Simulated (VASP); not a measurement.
Method: LDA (Ceperley-Alder, Perdew-Zunger), VASP's LDA PAW potentials (set 64) (plane waves; VASP).

The input files of a VASP run:

### KPOINTS
```
k-points along high-symmetry lines
10
Line-mode
Reciprocal
  0.000000   0.000000   0.000000 ! GAMMA
  0.000000   0.500000   0.000000 ! X

  0.000000   0.500000   0.000000 ! X
  0.500000   0.500000   0.000000 ! M

  0.500000   0.500000   0.000000 ! M
  0.000000   0.000000   0.000000 ! GAMMA

  0.000000   0.000000   0.000000 ! GAMMA
  0.000000   0.000000   0.500000 ! Z

  0.000000   0.000000   0.500000 ! Z
  0.000000   0.500000   0.500000 ! R

  0.000000   0.500000   0.500000 ! R
  0.500000   0.500000   0.500000 ! A

  0.500000   0.500000   0.500000 ! A
  0.000000   0.000000   0.500000 ! Z

  0.000000   0.500000   0.000000 ! X
  0.000000   0.500000   0.500000 ! R

  0.500000   0.500000   0.000000 ! M
  0.500000   0.500000   0.500000 ! A
```

INCAR:
```
! general
SYSTEM   =  CuAu
PREC     =  Accurate
ENCUT    =  400   ! plane-wave cut-off (eV)
LREAL    =  F   ! projection in real space or not
LASPH    =  T   ! aspherical one-centre terms
ICHARG   =  11   ! fixed density

! electronic loop
EDIFF    =  1E-7   ! SCF stop (eV)
NELM     =  100
ALGO     =  Normal
LMAXMIX  =  6   ! l cut-off of mixed one-centre charges

! smearing
ISMEAR   =  0   ! Gaussian
SIGMA    =  0.05   ! width (eV)

! output
LWAVE    =  F
LCHARG   =  F
LORBIT   =  11
```

**POSCAR**
```
CuAu
1
    2.8060322127     0.0000000000    -0.0000000000
    0.0000000000     2.8060322127    -0.0000000000
   -0.0000000000    -0.0000000000     3.5062935464
Cu Au
1 1
Direct
  0.0000000000   0.0000000000   0.0000000000
  0.5000000000   0.5000000000   0.5000000000
```

POTCAR, in this order: Cu Au (LDA.64 set). Program: vasp_std. Read from the step before: CHGCAR.

The run wrote:

File OUTCAR:
```
 ion  position               nearest neighbor table
   1  0.000  0.000  0.000-   2 2.65   2 2.65   2 2.65   2 2.65   2 2.65   2 2.65   2 2.65   2 2.65
  LATTYP: Found a simple tetragonal cell.
 ALAT       =     2.8060322127
 C/A-ratio  =     1.2495557002
 Subroutine PRICEL returns:
 Original cell was already a primitive cell.
 Subroutine GETGRP returns: Found 16 space group operations
The static configuration has the point symmetry D_4h.
The dynamic configuration has the point symmetry D_4h.
 Subroutine INISYM returns: Found 16 space group operations
   k-points           NKPTS =     90   k-points in BZ     NKDIM =     90   number of bands    NBANDS=     15
   number of dos      NEDOS =    301   number of ions     NIONS =      2
   total plane-waves  NPLWV =   7776
   dimension x,y,z NGX =    18 NGY =   18 NGZ =   24
   dimension x,y,z NGXF=    36 NGYF=   36 NGZF=   48
   ions per type =               1   1
   PREC   = accura    normal or accurate (medium, high low for compatibility)
   ISTART =      0    job   : 0-new  1-cont  2-samecut
   ICHARG =     11    charge: 1-file 2-atom 10-const
   ISPIN  =      1    spin polarized calculation?
   LNONCOLLINEAR =      F non collinear calculations
   LSORBIT =      F    spin-orbit coupling
   INIWAV =      1    electr: 0-lowe 1-rand  2-diag
   ENCUT  =  400.0 eV  29.40 Ry    5.42 a.u.   4.58  4.58  5.72*2*pi/ulx,y,z
   NELM   =    100;   NELMIN=  2; NELMDL= -5     # of ELM steps
   EDIFF  = 0.1E-06   stopping-criterion for ELM
   LREAL  =      F    real-space projection
   NLSPLINE    = F    spline interpolate recip. space projectors
   LMAXMIX     =    6 max onsite mixed and CHGCAR
   VOSKOWN=      0    Vosko Wilk Nusair interpolation
   EDIFFG = 0.1E-05   stopping-criterion for IOM
   NSW    =      0    number of steps for IOM
   NBLOCK =      1;   KBLOCK =      1    inner block; outer block
   IBRION =     -1    ionic relax: 0-MD 1-quasi-New 2-CG
   NFREE  =      0    steps in history (QN), initial steepest desc. (CG)
   ISIF   =      2    stress and relaxation
   ISYM   =      2    0-nonsym 1-usesym 2-fastsym
   TEIN   =    0.0    initial temperature
   TEBEG  =    0.0;   TEEND  =   0.0 temperature during run
...
```

OSZICAR:
```
       N       E                     dE             d eps       ncg     rms          rms(c)
DAV:   1     0.114923459512E+03    0.11492E+03   -0.99553E+03  2834   0.181E+03
DAV:   2    -0.468484714063E+01   -0.11961E+03   -0.11275E+03  2784   0.305E+02
DAV:   3    -0.823649339085E+01   -0.35516E+01   -0.35246E+01  3408   0.627E+01
DAV:   4    -0.827862755336E+01   -0.42134E-01   -0.42114E-01  3257   0.572E+00
DAV:   5    -0.828012946018E+01   -0.15019E-02   -0.15019E-02  3956   0.115E+00
DAV:   6    -0.828015393424E+01   -0.24474E-04   -0.24473E-04  3466   0.930E-02
DAV:   7    -0.828015460302E+01   -0.66878E-06   -0.66871E-06  3750   0.131E-02
DAV:   8    -0.828015462114E+01   -0.18126E-07   -0.18384E-07  2613   0.137E-03
   1 F= -.82801546E+01 E0= -.82793814E+01  d E =-.154646E-02
```

OUTCAR:
```
 val. band max:        8.9410067346   @ k =   0.0000   0.5000   0.2222

 cond. band min:       8.9806829598   @ k =   0.0000   0.5000   0.1667



 k-point     1 :       0.0000    0.0000    0.0000
  band No.  band energies     occupation
      1      -0.9582      2.00000
      2       2.3703      2.00000
      3       2.5131      2.00000
      4       4.9720      2.00000
      5       4.9720      2.00000
      6       6.0089      2.00000
      7       6.3994      2.00000
      8       7.1282      2.00000
      9       7.5537      2.00000
     10       7.7910      2.00000
     11       7.7910      2.00000
     12      12.0619      0.00000
     13      18.7569      0.00000
     14      18.8800      0.00000
     15      18.8800      0.00000

 k-point     2 :       0.0000    0.0556    0.0000
  band No.  band energies     occupation
      1      -0.8852      2.00000
      2       2.4094      2.00000
      3       2.5522      2.00000
      4       4.9346      2.00000
      5       4.9905      2.00000
      6       5.9809      2.00000
      7       6.4107      2.00000
      8       7.1206      2.00000
      9       7.5142      2.00000
     10       7.6756      2.00000
     11       7.7729      2.00000
     12      12.2725      0.00000
     13      18.1079      0.00000
     14      19.0118      0.00000
     15      19.0616      0.00000

 k-point     3 :       0.0000    0.1111    0.0000
  band No.  band energies     occupation
      1      -0.6700      2.00000
      2       2.5065      2.00000
      3       2.6853      2.00000
      4       4.8249      2.00000
      5       5.0456      2.00000
      6       5.8987      2.00000
      7       6.4390      2.00000
      8       7.1039      2.00000
      9       7.3956      2.00000
     10       7.4067      2.00000
     11       7.7196      2.00000
     12      12.8377      0.00000
     13      16.9348      0.00000
     14      19.1112      0.00000
     15      19.3956      0.00000

...
```

The density is held fixed in this step, so its total energy and stress have no physical meaning. Unless said otherwise, spin-orbit coupling is left out, though it shifts the bands of the heavy elements here.

The compound is CuAu in the L1_0 structure. It was relaxed first. It is a metal: the "val. band max" and "cond. band min" in the log are only the states next to this run's own Fermi level, and the space between them is no band gap. That level comes from filling the k-points along the lines, so it can differ from the true one, which needs a mesh over the whole zone.
